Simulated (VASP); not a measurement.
Input:

```
Sn
1.0
    0.00000     3.23761     3.23761
    3.23761     0.00000     3.23761
    3.23761     3.23761     0.00000
Sn
2
Cartesian
  6.47522   6.47522   6.47522
  1.61881   1.61881   1.61881
```

The numbers are results of revTPSS meta-GGA, VASP's PBE PAW potentials (set 64) (plane waves; VASP), not measurements. Run with 520 eV cut-off, 10×10×10 Γ-centred mesh, first-order Methfessel-Paxton smearing of 0.10 eV, potentials Sn_d.

Task: The job: Sn (diamond), 2 atoms, revTPSS, static run, 520 eV, 10×10×10 Γ-centred mesh. Roughly how much core time does it take on a busy server core?

Result: About 8 core-minutes (one run on a shared machine, a rough figure). It had 47 irreducible k-points, 18 bands, up to 1850 plane waves and 19 electronic steps.

The compound is Sn in the diamond structure, grey tin, stable below 13 °C. This cell is one point of a volume scan, at 0.97 of the reference volume.
